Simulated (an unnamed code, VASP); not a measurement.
# InGaSbAs: VASP beside the unnamed code, part 2 of 5

Wanted: the spread between two codes on one cell, functional and k mesh. The cell is generated by rule, not measured, and may not be a known phase. The cell is taken from a series of runs on this material, whose earlier steps may have relaxed, scaled, displaced or heated it; both programs get it as it stands.

VASP 6.6.1 and the unnamed code.

So far: The structure; VASP: relaxation of cell and atoms, LDA, pair 1.

## (2) VASP: relaxation of cell and atoms, LDA, pair 1 (continued)

Level of this step: LDA; plane waves and PAW (In_d, As, Ga_d, Sb); invented cell (VASP).

Numbers of over 12 decimals in the logs are rounded to 6 here.

From OUTCAR (step 2):

```text
ion  position               nearest neighbor table
   1  0.000  0.000  0.018-   2 2.62   2 2.62   4 2.75   4 2.75
   2  0.500  0.000  0.267-   3 2.50   3 2.50   1 2.62   1 2.62
   3  0.500  0.500  0.484-   2 2.50   2 2.50   4 2.61   4 2.61
   4  0.000  0.500  0.730-   3 2.61   3 2.61   1 2.75   1 2.75

  LATTYP: Found a simple orthorhombic cell.
 ALAT       =     4.2375470000
 B/A-ratio  =     1.0083907034
 C/A-ratio  =     1.4331692368

 Subroutine GETGRP returns: Found  4 space group operations
 (whereof  4 operations were pure point group operations)

The static configuration has the point symmetry C_2v.

   k-points           NKPTS =    320   k-points in BZ     NKDIM =    320   number of bands    NBANDS=     24

   dimension x,y,z NGX =    32 NGY =   32 NGZ =   48
   dimension x,y,z NGXF=    64 NGYF=   64 NGZF=   96

   ENCUT  =  500.0 eV  36.75 Ry    6.06 a.u.   7.79  7.73 11.07*2*pi/ulx,y,z

   NELECT =      36.0000    total number of electrons

 k-points in reciprocal lattice and weights: Points of the shifted mesh
   0.06250000  0.06250000  0.10000000       0.003
   0.06250000  0.06250000  0.30000000       0.003
   0.06250000  0.06250000  0.50000000       0.003
   0.06250000  0.06250000  0.70000000       0.003
   0.06250000  0.06250000  0.90000000       0.003
   0.06250000  0.18750000  0.10000000       0.003
   0.06250000  0.18750000  0.30000000       0.003
   0.06250000  0.18750000  0.50000000       0.003
   0.06250000  0.18750000  0.70000000       0.003
[...]
0.93750000  0.93750000  0.70000000       0.003
   0.93750000  0.93750000  0.90000000       0.003

 average (electrostatic) potential at core
       1 -95.9044       2 -53.0975       3 -66.8094       4 -88.3216

 E-fermi :   4.8760

 k-point     1 :       0.0625    0.0625    0.1000
  band No.  band energies     occupation
    ...
     14       1.9433      2.00000
     15       2.0622      2.00000
     16       3.3366      2.00000
     17       4.4826      2.00000
     18       4.6544      2.00000
     19       5.4392      0.00000
     20       6.2577      0.00000
     21       6.7179      0.00000
     22       7.9605      0.00000
     23       8.2290      0.00000
    ...

 k-point     2 :       0.0625    0.0625    0.3000
  band No.  band energies     occupation
    ...
     14       1.8103      2.00000
     15       2.3334      2.00000
     16       2.4371      2.00000
     17       3.8279      2.00000
     18       4.2271      2.00000
     19       6.0033      0.00000
     20       6.5619      0.00000
     21       7.1244      0.00000
     22       7.8660      0.00000
     23       9.0251      0.00000
    ...

 k-point     3 :       0.0625    0.0625    0.5000
  band No.  band energies     occupation
    ...
     14       0.8187      2.00000
     15       2.4776      2.00000
     16       2.7907      2.00000
     17       3.3241      2.00000
     18       3.7504      2.00000
     19       6.2651      0.00000
     20       6.6367      0.00000
     21       7.4214      0.00000
     22       8.0960      0.00000
     23       9.7418      0.00000
    ...

  Total        0.0014233      0.0079165     -0.0033911      0.0000000      0.0000000      0.0000000
  in kB        0.0206721      0.1149815     -0.0492525      0.0000000      0.0000000      0.0000000
  external PRESSURE =       0.0288003 kB  Pullay stress =       0.0000000 kB

  energy-cutoff  :      500.00
  volume of cell :      110.31
      direct lattice vectors                 reciprocal lattice vectors
     4.277792952  0.000000000  0.000000000     0.233765405  0.000000000  0.000000000
     0.000000000  4.241868373  0.000000000     0.000000000  0.235745175  0.000000000
     0.000000000  0.000000000  6.079116498     0.000000000  0.000000000  0.164497588

 POSITION                                       TOTAL-FORCE (eV/Angst)
 -----------------------------------------------------------------------------------
      0.00000      0.00000      0.11029         0.000000      0.000000     -0.001474
      2.13890      0.00000      1.62437         0.000000      0.000000     -0.002891
      2.13890      2.12093      2.94382         0.000000      0.000000      0.001363
      0.00000      2.12093      4.44020         0.000000      0.000000      0.003002
 -----------------------------------------------------------------------------------
    total drift:                                0.000292      0.000260     -0.000529

  FREE ENERGIE OF THE ION-ELECTRON SYSTEM (eV)
  ---------------------------------------------------
  free  energy   TOTEN  =       -17.6105230951 eV

  energy  without entropy=      -17.6105230951  energy(sigma->0) =      -17.61052310

 reached required accuracy - stopping structural energy minimisation

 total charge
# of ion       s       p       d       tot
------------------------------------------
    1        0.878   0.773   9.874  11.525
    2        1.230   1.544   0.026   2.800
    3        0.910   0.763   9.978  11.651
    4        1.139   1.382   0.027   2.548
--------------------------------------------------
tot          4.157   4.462  19.905  28.524

[... 3 further parts left out ...]
```

CONTCAR:

```
InGaSbAs
   1.00000000000000
     4.2777929521548144    0.0000000000000000    0.0000000000000000
     0.0000000000000000    4.2418683728464845    0.0000000000000000
     0.0000000000000000    0.0000000000000000    6.0791164977716070
  In              As              Ga              Sb
     1     1     1     1
Direct
     0.0000000000000000    0.0000000000000000    0.0181419439704203
     0.4999998830000010    0.0000000000000000    0.2672049039807163
     0.4999998830000010    0.4999998819999973    0.4842510929931676
     0.0000000000000000    0.4999998819999973    0.7304020590556958
```

## (3) the unnamed code: relaxation of cell and atoms, LDA, pair 1

The unnamed code runs on its PAW soft_1 files.

The same cell, functional (in two slightly different forms) and mesh now go to the unnamed code, which takes its cutoff from its data sets.

input.yaml reads:

```yaml
crystal:
  lattice:
    - [4.2731028456, 0.0, 0.0]
    - [0.0, 4.2375466483, 0.0]
    - [0.0, 0.0, 6.0731219125]
  atoms:
    - { symbol: In, position: [0.0, 0.0, 0.0181465091] }
    - { symbol: As, position: [0.5, 0.0, 0.2672001358] }
    - { symbol: Ga, position: [0.5, 0.5, 0.4842672381] }
    - { symbol: Sb, position: [0.0, 0.5, 0.7303861169] }
kpoints:
  mp_grid: { grid: [8, 8, 5], shift: [0.5, 0.5, 0.5] }
hamiltonian:
  xc: lda
  pseudopotentials: { kind: paw, paw: { folder: soft_1 }, xc_functional: pbe }
scf:
  occupations: { method: fixed }
output:
  forces: true
  stress: true
  eigenvalues: true
relax:
  adjacent_minimum: "off"
  f_tol: 0.001
  max_steps: 60
  cell: { stress_tol: 0.01 }
```

Run with:

```
> dft run input.yaml --threads 8 --pin off --max-ram 16384MiB --backend cpu --events-out ev --progress --plain --runs-dir out
```

The log of the run:

```text
Engine: dft, aarch64-unknown-linux-gnu
Pseudopotentials: kind: paw
Pseudopotential: In, paw, valence charge 13, recommended cutoff 420 eV (normal), soft_1/In.paw
Pseudopotential: As, paw, valence charge 15, recommended cutoff 420 eV (normal), soft_1/As.paw
Pseudopotential: Ga, paw, valence charge 13, recommended cutoff 420 eV (normal), soft_1/Ga.paw
Pseudopotential: Sb, paw, valence charge 15, recommended cutoff 420 eV (normal), soft_1/Sb.paw
Functional definition: SPW92
  exchange = slater_x
  correlation = pw_c
Crystal: 4 atoms, lattice volume = 109.969 Å³
Basis set: ecut = 420 eV, 2161 PW (Γ)
Bands: 34, of which v1, the nominal top of the filled ones, is band 28 counted from 1 (27 counted from 0)
Symmetry: 4 space group operations
Space group: Pmm2 (ITA 25), of the structure as read, at distance tolerance 4.8e-5 Å
k-points: 48 of 320 (time reversal used)
Non-local potential: In, projectors of the file, l = 0: 2, l = 1: 2, l = 2: 2, l = 3: 1
Non-local potential: As, projectors of the file, l = 0: 2, l = 1: 2, l = 2: 3, l = 3: 1
Non-local potential: Ga, projectors of the file, l = 0: 2, l = 1: 2, l = 2: 3, l = 3: 1
Non-local potential: Sb, projectors of the file, l = 0: 2, l = 1: 2, l = 2: 2, l = 3: 1
PAW form: soft (Blöchl's): semilocal exchange-correlation on the pseudo side does not see the compensation charge
PAW frozen core: In, regenerated for the run's functional, and the local potential with it (the file was generated under x = pbe(κ = 0.804, μ = 0.219515), c = pbe(β = 0.066725))
PAW frozen core: As, regenerated for the run's functional, and the local potential with it (the file was generated under x = pbe(κ = 0.804, μ = 0.219515), c = pbe(β = 0.066725))
PAW frozen core: Ga, regenerated for the run's functional, and the local potential with it (the file was generated under x = pbe(κ = 0.804, μ = 0.219515), c = pbe(β = 0.066725))
PAW frozen core: Sb, regenerated for the run's functional, and the local potential with it (the file was generated under x = pbe(κ = 0.804, μ = 0.219515), c = pbe(β = 0.066725))
PAW one-centre angular grid: In, 590 points (default); XC on 64 Gauss nodes
PAW one-centre angular grid: As, 590 points (default); XC on 64 Gauss nodes
PAW one-centre angular grid: Ga, 590 points (default); XC on 64 Gauss nodes
PAW one-centre angular grid: Sb, 590 points (default); XC on 64 Gauss nodes
Initial density: superposition of atomic densities (chi_scale 0.1, normalization cell, long waves kept (reshape's long-wave potential 0.01 eV rms))
Initial wavefunctions: pseudopotential atomic-orbital guess
Functional: x = slater, c = lda
SCF iter   1: F=—  HF=-20274.577534 eV  |F-HF|=—  |Δ(HF+E_count)|=         —  Δρ=3.02e-2  dr2=8.14e-1  ethr=3.10e-3  ⟨swp⟩=5.0  Hψ=6306  notcnv=0  defer=177
preconditioner: auto → Resta (q_TF=auto, 2.438 Å⁻¹)  ε∞=3.3  [insulator: Δε(μ)=0.566 eV  Ē_g=14.079 eV  n_scr=28 (ndim 8)  ℏωp=21.2 eV  f_vac=0.006  ε∞_Penn≈3.3]
SCF iter   2: F=—  HF=-20274.410972 eV  |F-HF|=—  |Δ(HF+E_count)|=   1.67e-1  Δρ=1.71e-2  dr2=2.80e-1  ethr=1.45e-3  ⟨swp⟩=2.0  Hψ=2112  notcnv=0  defer=192
SCF iter   3: F=—  HF=-20274.331988 eV  |F-HF|=—  |Δ(HF+E_count)|=   7.90e-2  Δρ=1.73e-3  dr2=4.39e-3  ethr=5.01e-4  ⟨swp⟩=2.0  Hψ=1996  notcnv=0  defer=190
SCF iter   4: F=—  HF=-20274.331406 eV  |F-HF|=—  |Δ(HF+E_count)|=   5.82e-4  Δρ=8.98e-4  dr2=1.22e-3  ethr=7.84e-6  ⟨swp⟩=2.7  Hψ=3026  notcnv=0  defer=192
SCF iter   5: F=—  HF=-20274.331438 eV  |F-HF|=—  |Δ(HF+E_count)|=   3.17e-5  Δρ=3.65e-4  dr2=2.19e-4  ethr=2.19e-6  ⟨swp⟩=2.0  Hψ=2989  notcnv=0  defer=192
SCF iter   6: F=—  HF=-20274.331459 eV  |F-HF|=—  |Δ(HF+E_count)|=   2.09e-5  Δρ=8.83e-5  dr2=1.37e-5  ethr=3.91e-7  ⟨swp⟩=2.0  Hψ=2173  notcnv=0  defer=156
SCF iter   7: F=—  HF=-20274.331459 eV  |F-HF|=—  |Δ(HF+E_count)|=   5.83e-7  Δρ=2.30e-5  dr2=4.52e-7  ethr=2.45e-8  ⟨swp⟩=2.0  Hψ=2251  notcnv=0  defer=84
SCF iter   8: F=—  HF=-20274.331460 eV  |F-HF|=—  |Δ(HF+E_count)|=   5.99e-7  Δρ=1.62e-5  dr2=1.99e-7  ethr=1.79e-10  ⟨swp⟩=11.3  Hψ=9727  notcnv=0
SCF iter   9: F=-20274.331460 eV  HF=-20274.331460 eV  |F-HF|=1.33e-8  |Δ(HF+E_count)|=   1.36e-7  Δρ=2.83e-6  dr2=9.21e-9  ethr=1.79e-10  ⟨swp⟩=5.6  Hψ=6298  notcnv=0
SCF 1 converged in 9 iterations: F = -20274.331460 eV  dr2 = 9.21e-9
  greatest PAW one-centre occupation: 0.999 electrons in one spin orbital (limit 2), on the As atom at site 1 (counted from 0), in its partial waves of l = 2
relax step   1: F+E_penalty+E_count = -20274.33145973 eV  Δ(F+E_penalty+E_count) = +0.000e0 eV  max|allowed force component| = 3.530e-3 eV/Å  Δτ_max = 0.0000 Å  P = -0.000 GPa  Ω = 109.969 Å³  (9 SCF iters, dr2 threshold 1.00e-7 eV, accepted)
[...]
relax step   2: F+E_penalty+E_count = -20274.33145849 eV  Δ(F+E_penalty+E_count) = +1.247e-6 eV  max|allowed force component| = 5.096e-3 eV/Å  Δτ_max = 0.0007 Å  P = -0.005 GPa  Ω = 109.975 Å³  energy of the carried Pulay correction = -8.139e-7 eV  (5 SCF iters, dr2 threshold 7.79e-10 eV, rejected (line search))
[...]
relax step   3: F+E_penalty+E_count = -20274.33146095 eV  Δ(F+E_penalty+E_count) = -1.211e-6 eV  max|allowed force component| = 1.686e-4 eV/Å  Δτ_max = 0.0003 Å  P = -0.001 GPa  Ω = 109.968 Å³  energy of the carried Pulay correction = +8.077e-8 eV  (7 SCF iters, accepted)
[...]
relax step   4: F+E_penalty+E_count = -20274.33146081 eV  Δ(F+E_penalty+E_count) = +1.375e-7 eV  max|allowed force component| = 1.688e-4 eV/Å  Δτ_max = 0.0000 Å  P = -0.001 GPa  Ω = 109.968 Å³  stress off target by 1.41e-3 GPa  SCF on the basis re-selected at this cell (its energy is not comparable with the rows above)  (8 SCF iters)
basis re-selected at this cell: Δ(F+E_penalty+E_count) = +1.375e-7 eV, ΔP = -0.000 GPa vs the last step (what re-selecting the basis moved, of the pressure what is left beyond the Pulay correction that the steps carried, after the strain that the cell walked since its last selection, with what the two solves' SCF thresholds leave and, on support functions, any second-order correction that the steps lacked; it is no m [...]
SCF converged after 8 iterations
Free energy (F): -20274.331461 eV
Harris-Foulkes:  -20274.331461 eV  (|F-HF|=3.64e-12)
Internal energy: -20274.331461 eV  (E = F + TS)
E sigma→0 (E₀):  -20274.331461 eV
Fermi energy:    7.670520 eV
--- Per-component energies (eV) ---
  E_band       = -581.150848
  E_kinetic    = 596.348841
  E_local      = -6843.392821  (includes V_loc(G=0)·N_el)
  E_nonlocal   = 243.750803
  E_hartree    = 3451.769067
  E_xc         = -373.924310
  E_vxc        = -312.369104  (∫ρ·V_xc dr)
  E_paw        = -12313.703282  (= ΣΔE_a)
  E_vpaw       = -1169.026633  (= ΣTr[D̂ρ^β])
  E_aug_tail   = -0.000011  (compensation charges beyond the density's cutoff)
  E_ewald      = -5039.826803
  E_core_change = 4.647056  (= ΣΔE_core)
  E_smearing   = -0.000000  (= −TS)
  E_closure    = 0.000000  (closes the sum)
  Σ components = -20274.331461   (vs F -20274.331461, Δ=0.00e0)
--- Forces (eV/Å), atoms counted from 1 ---
  atom   1  In     0.00000000     0.00000000    -0.00006965
  atom   2  As    -0.00000000    -0.00000000     0.00015802
  atom   3  Ga     0.00000000     0.00000000    -0.00017056
  atom   4  Sb     0.00000000    -0.00000000     0.00007503
  max |Σ_I F_I| component: 7.16e-6 eV/Å
--- Stress (GPa, compression-positive) ---
        0.000249      -0.000000      -0.000000
       -0.000000      -0.000770      -0.000000
       -0.000000      -0.000000      -0.001408
  P = ⅓ Tr σ = -0.0006 GPa (-0.006 kbar)
--- Band table (eV; the first three rows and the last of 48) ---
  k-point 0: bands = [... 24 lower, 5.0765, 6.3378, 7.4993, 7.6705, 8.4529, 9.2801, 9.7316, 10.9977, ... 2 higher]
  k-point 1: bands = [... 24 lower, 5.3461, 5.4499, 6.8441, 7.2436, 9.0244, 9.5834, 10.1397, 10.8951, ... 2 higher]
  k-point 2: bands = [... 24 lower, 5.4925, 5.8066, 6.3390, 6.7664, 9.2878, 9.6642, 10.4386, 11.1140, ... 2 higher]
  k-point 47: bands = [... 24 lower, 4.2283, 4.3201, 4.9341, 5.0526, 11.0274, 11.2106, 11.9891, 12.1435, ... 2 higher]
--- Relaxed structure (3 steps of the walk, 2 accepted, 1 SCFs on fresh bases) ---
  F+E_penalty+E_count = -20274.33146081 eV   max|allowed force component| = 1.688e-4 eV/Å   (the final SCF, on the basis selected at the relaxed cell)
  cell:  # Å, volume = 109.9682 Å³
    - [4.273270, 0, 0]
    - [0, 4.237721, 0]
    - [0, 0, 6.072598]
  atoms:
    - { symbol: In, position: [0, 0, 0.018149] }
    - { symbol: As, position: [0.5, 0, 0.267243] }
    - { symbol: Ga, position: [0.5, 0.5, 0.484274] }
    - { symbol: Sb, position: [0, 0.5, 0.730334] }
```

Wall time 24 s (8 threads of Arm Neoverse N1, shared host); peak memory 0.58 GiB.

## (4) Side by side

Known differences besides the potentials themselves: the two LDA forms differ slightly; fixed occupations in the unnamed code, narrow Gaussian smearing in VASP; the data sets hold 56 valence electrons in the unnamed code (on its PAW soft_1 files) and 36 in VASP; the cutoff is 420 eV in the unnamed code and 500 eV in VASP; VASP's log shows a relativistic correction to its local exchange, the unnamed code's none; the unnamed code adds a Pulay correction to the stress that steers its cell, VASP none. Total energies have different zeros and are not compared.

Compared:

| quantity | unnamed code | VASP | difference |
| --- | --- | --- | --- |
| volume (Å³) | 109.97 | 110.31 | -0.31 % |
| edge a after relaxation, in the typed setting (Å) | 4.273 | 4.278 | -0.11 % |
| edge b after relaxation, in the typed setting (Å) | 4.238 | 4.242 | -0.10 % |
| edge c after relaxation, in the typed setting (Å) | 6.073 | 6.079 | -0.11 % |

[end of part 2 of 5]

[Lines on the potential files, build, host, timing and source positions are cut from VASP's logs without a mark.]

[Logs are printed without paths, hosts, clocks, repeated set-up lines and the standing remarks that a program may print on its own settings, such as how far it seeks lower states.]

[Hosts, paths, dates, database ids (printed as entryN), source tags and the programs' standing remarks are cut or masked in the printed files.]

[VASP runs that did not converge can be left out without a line of their own.]
